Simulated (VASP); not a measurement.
Calculation: PBE GGA, VASP's PBE PAW potentials (set 64) (plane waves; VASP 6.6.1).

VASP ran on this input.

**KPOINTS**
```
Automatic mesh
0
Gamma
8 8 8
0 0 0
```

File POSCAR:
```
SrSe
4.4887890
  0.0000000000   0.7123508089   0.7018234570
  0.7123508089   0.0000000000   0.7018234570
  0.7123508089   0.7123508089   0.0000000000
Sr Se
1 1
Cartesian
  0.0000000000   0.0000000000   0.0000000000
  0.7123508089   0.7123508089   0.7018234570
```

INCAR:
```
SYSTEM = SrSe
PREC = Accurate; ENCUT = 480; LREAL = F
LASPH = T
EDIFF = 1E-7; NELM = 100; ALGO = Normal
LMAXMIX = 4
ISMEAR = 0; SIGMA = 0.05
GGA = PE
ISIF = 2
LWAVE = F; LCHARG = F
```

POTCAR, in this order: Sr_sv Se (PBE.64 set). Program: vasp_std.

The run wrote:

File OSZICAR:
```
       N       E                     dE             d eps       ncg     rms          rms(c)
DAV:   1     0.717556494790E+02    0.71756E+02   -0.70288E+03  1416   0.111E+03
DAV:   2    -0.494603519980E+01   -0.76702E+02   -0.71633E+02  1748   0.203E+02
DAV:   3    -0.930575589532E+01   -0.43597E+01   -0.43351E+01  1876   0.466E+01
DAV:   4    -0.951421140145E+01   -0.20846E+00   -0.20825E+00  2256   0.891E+00
DAV:   5    -0.951600464205E+01   -0.17932E-02   -0.17932E-02  1820   0.989E-01    0.140E+01
DAV:   6    -0.926149498437E+01    0.25451E+00   -0.52948E-01  1724   0.379E+00    0.899E+00
DAV:   7    -0.926498577720E+01   -0.34908E-02   -0.34352E-01  2068   0.357E+00    0.210E+00
DAV:   8    -0.926331305358E+01    0.16727E-02   -0.48135E-02  1720   0.117E+00    0.416E-01
DAV:   9    -0.926346569790E+01   -0.15264E-03   -0.16955E-03  1820   0.302E-01    0.151E-01
DAV:  10    -0.926389564873E+01   -0.42995E-03   -0.38035E-04  1708   0.141E-01    0.205E-02
DAV:  11    -0.926392723698E+01   -0.31588E-04   -0.42775E-05  1944   0.425E-02    0.187E-02
DAV:  12    -0.926393124380E+01   -0.40068E-05   -0.76484E-06  1764   0.193E-02    0.110E-02
DAV:  13    -0.926393128184E+01   -0.38039E-07   -0.34395E-07  1916   0.372E-03
   1 F= -.92639313E+01 E0= -.92639313E+01  d E =-.316398E-12
```

**OUTCAR**
```
------------------------ aborting loop because EDIFF is reached ----------------------------------------
  FORCE on cell =-STRESS in cart. coord.  units (eV):
  Direction    XX          YY          ZZ          XY          YZ          ZX
  --------------------------------------------------------------------------------------
  Total       -0.5831411     -0.5831411     -0.1702011      0.0000000      0.0000000     -0.0000000
  in kB      -14.5027695    -14.5027695     -4.2329161      0.0000000      0.0000000     -0.0000000
  external PRESSURE =     -11.0794850 kB  Pullay stress =       0.0000000 kB
  volume of cell :       64.42
      direct lattice vectors                 reciprocal lattice vectors
     0.000000000  3.197592475  3.150337414    -0.156367643  0.156367643  0.158713158
     3.197592475  0.000000000  3.150337414     0.156367643 -0.156367643  0.158713158
     3.197592475  3.197592475  0.000000000     0.156367643  0.156367643 -0.158713158
 POSITION                                       TOTAL-FORCE (eV/Angst)
 -----------------------------------------------------------------------------------
      0.00000      0.00000      0.00000        -0.000000      0.000000      0.000000
      3.19759      3.19759      3.15034         0.000000     -0.000000      0.000000
 -----------------------------------------------------------------------------------
    total drift:                                0.000000     -0.000000     -0.000000
  FREE ENERGIE OF THE ION-ELECTRON SYSTEM (eV)
  ---------------------------------------------------
  free  energy   TOTEN  =        -9.2639312818 eV

  energy  without entropy=       -9.2639312818  energy(sigma->0) =       -9.26393128
```
(Selected blocks of OUTCAR.)

The compound is SrSe in the rock salt structure. This cell was strained or had an atom moved on purpose.
